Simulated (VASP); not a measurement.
Crystal: InBiO4.

```xyz
6
Lattice="0.0000 3.4749 3.4749 3.4749 0.0000 3.4749 3.4749 3.4749 0.0000" Properties=species:S:1:pos:R:3 pbc="T T T"
In    1.7375    1.7375    1.7375
Bi    3.4749    3.4749    3.4749
O     6.0730    4.3517    4.3517
O     6.0730    6.0730    6.0730
O     4.3517    6.0730    4.3517
O     4.3517    4.3517    6.0730
```

The cell was built by a generator and needn't be a form met in nature.

- Program: VASP 6.6.1
- Task: relaxation of cell and atoms
- Functional: PBE
- Potentials or basis: VASP PAW PBE potentials, release 64 (In_d, Bi_d, O)
- Cutoff: 520 eV
- k mesh: 4 × 4 × 4
- Occupations: gaussian, width 0.15 eV
- Spin: no spin polarisation

At the start: pressure -6.3 GPa; volume 13.99 Å³/atom.

Task: How do energy, volume and symmetry change on relaxing?

Result: Over 5 steps the energy falls by 28.9 meV/atom and the volume is 12.95 Å³/atom (-7.4 %); space group F-43m (No. 216, to 0.05 Å).

Step by step:
```
step  energy change (eV)  largest force (eV/Å)  pressure (GPa)  volume (Å³)
   1              0.0000                0.3459           -6.34        83.92
   2             -0.1437                0.3563            1.18        77.37
   3             -0.1440                0.3578            0.63        77.75
   4             -0.1650                0.2085            0.36        77.73
   5             -0.1736                0.0331            0.41        77.70
```

Final structure:
```xyz
6
Lattice="0.0000 3.3869 3.3869 3.3869 0.0000 3.3869 3.3869 3.3869 0.0000" Properties=species:S:1:pos:R:3 pbc="T T T"
In    1.6935    1.6935    1.6935
Bi    3.3869    3.3869    3.3869
O     5.9538    4.2069    4.2069
O     5.9538    5.9538    5.9538
O     4.2069    5.9538    4.2069
O     4.2069    4.2069    5.9538
```

Caveat: the k mesh is coarse (spacing up to 0.39 Å⁻¹), so the values aren't converged.

Cost: the PBE cell relaxation behind this (6 atoms in its input) took 30 s of wall time on one MPI rank of AMD EPYC 9R45 (Zen 5). Launch command: `mpirun -np 1 vasp_std > vasp.out`. The host was shared with other jobs, which can slow a run.
